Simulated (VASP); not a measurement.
# Hf2Se3S in VASP: a series of runs

Hf2Se3S is run at these levels: PBE, HSE06; tasks: single point.

Program: VASP 6.6.1. These are calculated values, not measurements. Logs are shortened: lines on timing, memory, paths and dates and some standing lists are left out, and cuts for length are marked.

**1. The cell of the first run**

The cell holds a slab with vacuum, 6 atoms: a = 3.706 Å, b = 3.706 Å, c = 41.600 Å, α = 90.00°, β = 90.00°, γ = 120.00°.

**2. Single point, PBE**

File INCAR:

```
SYSTEM = Hf2Se3S
  PREC = Accurate
  ENCUT = 400
  EDIFF = 1E-6
  ISMEAR = 0
  SIGMA = 0.01
  LREAL = .False.
  LASPH = .True.
  NELM = 120
  ALGO = Normal
  ISIF = 2
  LWAVE = .False.
  LCHARG = .False.
  LDIPOL = .True.
  IDIPOL = 3
  DIPOL = 0.5 0.5 0.502
  GGA = PE
  NBANDS = 31
  GGA_COMPAT = .False.
  NELMDL = -8
  LUSENCCL = .False.
```

File KPOINTS:

```
regular mesh
0
Gamma
  6 6 1
  0 0 0
```

File POSCAR:

```
Hf2Se3S
1.0
    3.7062652748      0.0000000000      0.0000000000
   -1.8531326374      3.2097198811      0.0000000000
    0.0000000000      0.0000000000     41.6000000000
Hf Se S
2 3 1
Direct
    0.0000000000      0.0000000000      0.4276085940
    0.6666666667      0.3333333333      0.5773717566
    0.3333333333      0.6666666667      0.4658786610
    0.6666666667      0.3333333333      0.3893040898
    0.0000000000      0.0000000000      0.5385151493
    0.3333333333      0.6666666667      0.6106959102
```

Potentials or basis: VASP PAW PBE potentials, release 64 (Hf_pv, Se, S).

Started as:

```console
cat potpaw_PBE.64/Hf_pv/POTCAR potpaw_PBE.64/Se/POTCAR potpaw_PBE.64/S/POTCAR > POTCAR
mpirun -np 1 vasp_std > vasp.out
```

OUTCAR:

```text
SYSTEM = Hf2Se3S
   PREC = Accurate
   ENCUT = 400
   EDIFF = 1E-6
   ISMEAR = 0
   LREAL = .False.
   LASPH = .True.
   NELM = 120
   ISIF = 2
   GGA = PE
   NELMDL = -8

 ion  position               nearest neighbor table
   1  0.000  0.000  0.428-   3 2.67   3 2.67   3 2.67   4 2.67   4 2.67   4 2.67
   2  0.667  0.333  0.577-   6 2.55   6 2.55   6 2.55   5 2.68   5 2.68   5 2.68
   3  0.333  0.667  0.466-   1 2.67   1 2.67   1 2.67
   4  0.667  0.333  0.389-   1 2.67   1 2.67   1 2.67
   5  0.000  0.000  0.539-   2 2.68   2 2.68   2 2.68
   6  0.333  0.667  0.611-   2 2.55   2 2.55   2 2.55

  LATTYP: Found a hexagonal cell.
 ALAT       =     3.7062652748
 C/A-ratio  =    11.2242370461

  Lattice vectors:

 A1 = (   3.7062652748,   0.0000000000,   0.0000000000)
 A2 = (  -1.8531326374,   3.2097198811,   0.0000000000)
 A3 = (   0.0000000000,   0.0000000000,  41.6000000000)

Analysis of symmetry for initial positions (statically):
=====================================================================
 Subroutine PRICEL returns:
 Original cell was already a primitive cell.

 Routine SETGRP: Setting up the symmetry group for a
 hexagonal supercell.

 Subroutine GETGRP returns: Found  6 space group operations
 (whereof  6 operations were pure point group operations)
 out of a pool of 24 trial point group operations.

The static configuration has the point symmetry C_3v.

Analysis of symmetry for dynamics (positions and initial velocities):
=====================================================================
 Subroutine PRICEL returns:
 Original cell was already a primitive cell.

 Routine SETGRP: Setting up the symmetry group for a
 hexagonal supercell.

 Subroutine GETGRP returns: Found  6 space group operations
 (whereof  6 operations were pure point group operations)
 out of a pool of 24 trial point group operations.

The dynamic configuration has the point symmetry C_3v.

 Subroutine INISYM returns: Found  6 space group operations
 (whereof  6 operations are pure point group operations),
 and found     1 'primitive' translations

----------------------------------------------------------------------------------------

                                     Primitive cell

  volume of cell :     494.8767

  direct lattice vectors                    reciprocal lattice vectors
     3.706265275  0.000000000  0.000000000     0.269813391  0.155776834 -0.000000000
    -1.853132637  3.209719881  0.000000000     0.000000000  0.311553667  0.000000000
     0.000000000  0.000000000 41.600000000     0.000000000 -0.000000000  0.024038462

  length of vectors
     3.706265275  3.706265275 41.600000000     0.311553667  0.311553667  0.024038462

  position of ions in fractional coordinates (direct lattice)
     0.000000000  0.000000000  0.427608594
     0.666666667  0.333333333  0.577371757
     0.333333333  0.666666667  0.465878661
     0.666666667  0.333333333  0.389304090
     0.000000000  0.000000000  0.538515149
     0.333333333  0.666666667  0.610695910

  ion indices of the primitive-cell ions
   primitive index   ion index
                 1           1
                 2           2
                 3           3
                 4           4
                 5           5
                 6           6

----------------------------------------------------------------------------------------

 KPOINTS: regular mesh

Automatic generation of k-mesh.
 Grid dimensions read from file:
 generate k-points for:    6    6    1

 Generating k-lattice:

  Cartesian coordinates                     Fractional coordinates (reciprocal lattice)
     0.044968898  0.025962806 -0.000000000     0.166666667  0.000000000  0.000000000
     0.000000000  0.051925611  0.000000000     0.000000000  0.166666667  0.000000000
     0.000000000 -0.000000000  0.024038462     0.000000000  0.000000000  1.000000000

  Length of vectors
     0.051925611  0.051925611  0.024038462

  Shift w.r.t. Gamma in fractional coordinates (k-lattice)
     0.000000000  0.000000000  0.000000000

 Subroutine IBZKPT returns following result:
 ===========================================

 Found      7 irreducible k-points:

 Following reciprocal coordinates:
            Coordinates               Weight
  0.000000  0.000000  0.000000      1.000000
  0.166667  0.000000  0.000000      6.000000
  0.333333  0.000000  0.000000      6.000000
  0.500000  0.000000  0.000000      3.000000
  0.166667  0.166667  0.000000      6.000000
  0.333333  0.166667  0.000000     12.000000
  0.333333  0.333333  0.000000      2.000000
   k-points           NKPTS =      7   k-points in BZ     NKDIM =      7   number of bands    NBANDS=     31
   number of dos      NEDOS =    301   number of ions     NIONS =      6
   total plane-waves  NPLWV = 161280
   dimension x,y,z NGX =    24 NGY =   24 NGZ =  280
   dimension x,y,z NGXF=    48 NGYF=   48 NGZF=  560
   ions per type =               2   3   1
   NGX,Y,Z   is equivalent  to a cutoff of  10.77, 10.77, 11.19 a.u.
   NGXF,Y,Z  is equivalent  to a cutoff of  21.53, 21.53, 22.38 a.u.
 SYSTEM =  Hf2Se3S
   PREC   = accura    normal or accurate (medium, high low for compatibility)
   ISTART =      0    job   : 0-new  1-cont  2-samecut
   ICHARG =      2    charge: 1-file 2-atom 10-const
   ISPIN  =      1    spin polarized calculation?
   LNONCOLLINEAR =      F non collinear calculations
   LSORBIT =      F    spin-orbit coupling
   LASPH  =      T    aspherical Exc in radial PAW
   ENCUT  =  400.0 eV  29.40 Ry    5.42 a.u.   6.04  6.04 67.84*2*pi/ulx,y,z
   NELM   =    120;   NELMIN=  2; NELMDL= -8     # of ELM steps
   EDIFF  = 0.1E-05   stopping-criterion for ELM
   LREAL  =      F    real-space projection
   EDIFFG = 0.1E-04   stopping-criterion for IOM
   NSW    =      0    number of steps for IOM
   IBRION =     -1    ionic relax: 0-MD 1-quasi-New 2-CG
   NFREE  =      0    steps in history (QN), initial steepest desc. (CG)
   ISIF   =      2    stress and relaxation
   ISYM   =      2    0-nonsym 1-usesym 2-fastsym
   POTIM  = 0.5000    time-step for ionic-motion
   TEBEG  =    0.0;   TEEND  =   0.0 temperature during run
   PSTRESS=    0.0 pullay stress
   NELECT =      44.0000    total number of electrons
   NUPDOWN=      -1.0000    fix difference up-down
   EMIN   =  10.00;   EMAX   =-10.00  energy-range for DOS
   EFERMI =   0.00;   METHOD = LEGACY
   ISMEAR =     0;   SIGMA  =   0.01  broadening in eV -4-tet -1-fermi 0-gaus
   EFERMI_NEDOS =   21; number of points for ismear=-14 and -15
   IALGO  =     38    algorithm
   IMIX   =      4    mixing-type and parameters
     AMIX     =   0.40;   BMIX     =  1.00
     AMIX_MAG =   1.60;   BMIX_MAG =  1.00
  volume/ion in A,a.u.               =      82.48       556.60
  Fermi-wavevector in a.u.,A,eV,Ry     =   0.730679  1.380783  7.264043  0.533892
  Thomas-Fermi vector in A             =   1.822709
   LORBIT       =      0    0 simple, 1 ext, 2 COOP (PROOUT), +10 PAW based schemes
   GGA     = PE    functional components
   LHFCALC =     F    Hartree Fock is set to
   AEXX    =    0.0000 exact exchange contribution
   IVDW    =     0    specifies the selected vdW correction
   LEPSILON=     F    determine dielectric tensor
   LRPA    =     F    only Hartree local field effects (RPA)
 non-spin polarized calculation
 Gauss-broadening in eV      SIGMA  =   0.01
  energy-cutoff  :      400.00
  volume of cell :      494.88
 maximum number of plane-waves:      9108
   NGX = 13   NGY = 13   NGZ =135

 dipolmoment           0.000000      0.000000     -0.000428 electrons x Angstroem

 number of electron      43.9999998 magnetization

 dipolmoment           0.000000      0.000000      0.003455 electrons x Angstroem

 Free energy of the ion-electron system (eV)
  ---------------------------------------------------
  ext. energy  EPLUGINS =         0.00000000
  ---------------------------------------------------
  free energy    TOTEN  =       -42.81685803 eV

  energy without entropy =      -42.81685803  energy(sigma->0) =      -42.81685803

 E-fermi :  -2.7792     XC(G=0):  -3.0898

 val. band max:       -2.8276128523   @ k =   0.0000   0.0000   0.0000
 cond. band min:      -2.4134352500   @ k =   0.5000   0.0000   0.0000
 fundamental gap:      0.4141776022
 Fermi energy:        -2.7792497188

 k-point     1 :       0.0000    0.0000    0.0000
  band No.  band energies     occupation
      1     -34.2848      2.00000
      2     -34.1929      2.00000
      3     -34.1929      2.00000
      4     -34.1241      2.00000
      5     -34.0476      2.00000
      6     -34.0476      2.00000
[... 23 lines left out ...]
     30       1.9348      0.00000
     31       1.9975      0.00000

 k-point     2 :       0.1667    0.0000    0.0000
  band No.  band energies     occupation
      1     -34.2773      2.00000
      2     -34.2313      2.00000
      3     -34.2016      2.00000
      4     -34.1163      2.00000
      5     -34.0851      2.00000
      6     -34.0561      2.00000
[... 23 lines left out ...]
     30       1.2934      0.00000
     31       1.8577      0.00000

 k-point     3 :       0.3333    0.0000    0.0000
  band No.  band energies     occupation
      1     -34.3073      2.00000
      2     -34.2617      2.00000
      3     -34.2189      2.00000
      4     -34.1596      2.00000
      5     -34.1001      2.00000
      6     -34.0730      2.00000
[... 23 lines left out ...]
     30       2.1025      0.00000
     31       2.2599      0.00000

 k-point     4 :       0.5000    0.0000    0.0000
  band No.  band energies     occupation
      1     -34.3445      2.00000
      2     -34.2541      2.00000
      3     -34.2275      2.00000
      4     -34.1961      2.00000
      5     -34.0922      2.00000
      6     -34.0815      2.00000
[... 23 lines left out ...]
     30       2.3052      0.00000
     31       2.3055      0.00000

 k-point     5 :       0.1667    0.1667    0.0000
  band No.  band energies     occupation
      1     -34.2810      2.00000
      2     -34.2659      2.00000
      3     -34.2218      2.00000
      4     -34.1338      2.00000
      5     -34.1046      2.00000
      6     -34.0758      2.00000
[... 23 lines left out ...]
     30       1.3599      0.00000
     31       1.8409      0.00000

 k-point     6 :       0.3333    0.1667    0.0000
  band No.  band energies     occupation
      1     -34.3249      2.00000
      2     -34.2547      2.00000
      3     -34.2470      2.00000
      4     -34.1768      2.00000
      5     -34.1014      2.00000
      6     -34.0920      2.00000
[... 23 lines left out ...]
     30       1.7603      0.00000
     31       2.6641      0.00000

 k-point     7 :       0.3333    0.3333    0.0000
  band No.  band energies     occupation
      1     -34.3000      2.00000
      2     -34.2955      2.00000
      3     -34.2507      2.00000
      4     -34.1503      2.00000
      5     -34.1502      2.00000
      6     -34.0885      2.00000
[... 23 lines left out ...]
     30       2.0319      0.00000
     31       2.2786      0.00000

------------------------ aborting loop because EDIFF is reached ----------------------------------------

 vacuum level on the upper side and lower side of the slab       (xc-potential included)        -0.101        -0.146

  FORCE on cell =-STRESS in cart. coord.  units (eV):
  Direction    XX          YY          ZZ          XY          YZ          ZX
  --------------------------------------------------------------------------------------
  -------------------------------------------------------------------------------------
  Total        1.5430683      1.5430683      1.0646740     -0.0000000      0.0000000      0.0000000
  in kB        4.9957278      4.9957278      3.4469124     -0.0000000      0.0000000      0.0000000
  external PRESSURE =       4.4794560 kB  Pullay stress =       0.0000000 kB

 VOLUME and BASIS-vectors are now :
 -----------------------------------------------------------------------------
  energy-cutoff  :      400.00
  volume of cell :      494.88
      direct lattice vectors                 reciprocal lattice vectors
     3.706265275  0.000000000  0.000000000     0.269813391  0.155776834 -0.000000000
    -1.853132637  3.209719881  0.000000000     0.000000000  0.311553667  0.000000000
     0.000000000  0.000000000 41.600000000     0.000000000 -0.000000000  0.024038462

 POSITION                                       TOTAL-FORCE (eV/Angst)
 -----------------------------------------------------------------------------------
      0.00000      0.00000     17.78852        -0.000000     -0.000000     -0.066245
      1.85313      1.06991     24.01867        -0.000000      0.000000      0.086954
     -0.00000      2.13981     19.38055         0.000000     -0.000000     -0.066466
      1.85313      1.06991     16.19505        -0.000000      0.000000     -0.060856
      0.00000      0.00000     22.40223        -0.000000      0.000000      0.076164
     -0.00000      2.13981     25.40495         0.000000     -0.000000      0.030450
 -----------------------------------------------------------------------------------
    total drift:                                0.000000     -0.000000      0.000474

  FREE ENERGIE OF THE ION-ELECTRON SYSTEM (eV)
  ---------------------------------------------------
  free  energy   TOTEN  =       -42.8168580338 eV

  energy  without entropy=      -42.8168580338  energy(sigma->0) =      -42.81685803

 vacuum level on the upper side and lower side of the slab         2.552         2.508
```

Run time: 53 s. Hardware: 1 × NVIDIA H100 80GB with 1 thread of AMD EPYC 7R13 (Zen 3), shared host; peak memory 1.4 GiB.

Results:

| Quantity | Value |
| --- | --- |
| Free energy | -42.8169 eV |
| Largest force | 0.087 eV/Å |
| Band gap on the k mesh | 0.41 eV (least direct gap 1.29 eV) |

Forces on the atoms (eV/Å):
```
Hf   0.000  0.000 -0.066
Hf   0.000  0.000  0.087
Se   0.000  0.000 -0.066
Se   0.000  0.000 -0.061
Se   0.000  0.000  0.076
S    0.000  0.000  0.030
```

Levels at points of the mesh, in eV from the valence-band top:
```
           k point  band 18  band 19  band 20  band 21  band 22  band 23  band 24  band 25  band 26  band 27
(0.00, 0.00, 0.00)    -0.77    -0.38    -0.38     0.00     0.00     1.29     1.29     1.44     1.44     1.78
(0.50, 0.00, 0.00)    -2.52    -1.91    -1.65    -1.52    -1.16     0.41     0.51     3.17     3.22     3.32
```

Caveat: semilocal functionals underestimate gaps, and a narrow one can read as zero; spin-orbit coupling is left out, which moves the levels of the heavy elements.

**3. Single point, HSE06**

POSCAR is that of step 2.

File INCAR.step1:

```
SYSTEM = Hf2Se3S
PREC = Accurate ; ENCUT = 400
EDIFF = 1E-5 ; ISMEAR = 0
SIGMA = 0.01 ; LREAL = .FALSE.
LASPH = .TRUE. ; NELM = 120
ALGO = Normal ; ISIF = 2
LWAVE = .TRUE. ; LCHARG = .FALSE.
LDIPOL = .TRUE. ; IDIPOL = 3
DIPOL = 0.5 0.5 0.502 ; GGA = PE
NBANDS = 31 ; GGA_COMPAT = .FALSE.
NELMDL = -8 ; LUSENCCL = .FALSE.
```

File INCAR.step2:

```
SYSTEM = Hf2Se3S
PREC = Accurate ; ENCUT = 400
EDIFF = 1E-6 ; ISMEAR = 0
SIGMA = 0.01 ; LREAL = .FALSE.
LASPH = .TRUE. ; NELM = 120
ALGO = Normal ; ISIF = 2
LWAVE = .FALSE. ; LCHARG = .FALSE.
LDIPOL = .TRUE. ; IDIPOL = 3
DIPOL = 0.5 0.5 0.502 ; GGA = PE
LHFCALC = .TRUE. ; HFSCREEN = 0.2079
PRECFOCK = Normal ; ISTART = 1
NBANDS = 31 ; GGA_COMPAT = .FALSE.
LUSENCCL = .FALSE.
```

File KPOINTS:

```
regular mesh
0
G
  6 6 1
  0 0 0
```

Potentials or basis: VASP PAW PBE potentials, release 64 (Hf_pv, Se, S).

Started as:

```console
cat potpaw_PBE.64/Hf_pv/POTCAR potpaw_PBE.64/Se/POTCAR potpaw_PBE.64/S/POTCAR > POTCAR
cp INCAR.step1 INCAR
mpirun -np 1 vasp_std > vasp.out
cp INCAR.step2 INCAR
mpirun -np 1 vasp_std > vasp.out
```

It took 20 min on 1 × NVIDIA H100 80GB with 1 thread of AMD EPYC 7R13 (Zen 3), shared host; peak memory 1.4 GiB.

The run converged. Its results:

```
Free energy            : -50.5480 eV
Largest force          : 0.427 eV/Å
Band gap on the k mesh : 1.07 eV (least direct gap 2.06 eV)
```

Forces on the atoms (eV/Å):
```
Hf   0.000  0.000 -0.060
Hf   0.000  0.000 -0.064
Se   0.000  0.000 -0.386
Se   0.000  0.000  0.253
Se   0.000  0.000  0.427
S    0.000  0.000 -0.170
```

Levels at points of the mesh, in eV from the valence-band top:
| k point | band 20 | band 21 | band 22 | band 23 | band 24 | band 25 |
| --- | --- | --- | --- | --- | --- | --- |
| (0.00, 0.00, 0.00) | -0.43 | 0.00 | 0.00 | 2.06 | 2.06 | 2.22 |
| (0.50, 0.00, 0.00) | -1.85 | -1.72 | -1.33 | 1.07 | 1.18 | 4.14 |

Caveat: the PAW data sets were made with another functional, which shifts forces and pressure a little; spin-orbit coupling is left out, which moves the levels of the heavy elements.
